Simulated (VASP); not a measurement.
GeSe (space group Pnma): the band gap from VASP (plane waves, PAW) at several levels of theory. Gaps are without spin-orbit coupling. Each level names its cell: its own relaxed one, PBE's, or the starting one. A gap is the smallest over the k-mesh and a band path; hybrids may have named points in place of the path, and GW has the mesh alone. Without a dispersion term in the relaxation, distances and binding between the weakly bound layers, chains or molecules are unreliable, and so is what depends on them.

| level | band gap (eV) |
|---|---|
| PBEsol (own cell) | 0.32 |
| r2SCAN (own cell) | 1.10 |

The cell of the PBEsol (own cell) run:

```cif
data_Ge4Se4
_chemical_formula_sum 'Ge4 Se4'
_space_group_name_H-M_alt 'Pnma'
_space_group_IT_number 62
_space_group_name_Hall '-P 2ac 2n'
_cell_length_a 10.76251
_cell_length_b 3.87991
_cell_length_c 4.21159
_cell_angle_alpha 90.000
_cell_angle_beta 90.000
_cell_angle_gamma 90.000
loop_
_atom_site_label
_atom_site_type_symbol
_atom_site_symmetry_multiplicity
_atom_site_Wyckoff_symbol
_atom_site_fract_x
_atom_site_fract_y
_atom_site_fract_z
_atom_site_occupancy
Ge1 Ge 4 c 0.12106 0.25000 0.10004 1
Se1 Se 4 c 0.35586 0.25000 0.00437 1
```

Only levels that ran to the end are used. Left out are those held back, those with too coarse a band path, GW runs whose mesh misses a band edge, hybrids' fits of cells that aren't cubic and levels without matching references; a question may draw on a part of the rest.

The structure comes from a computed database's GeSe entry (Pnma); how it stands against other phases isn't given here.
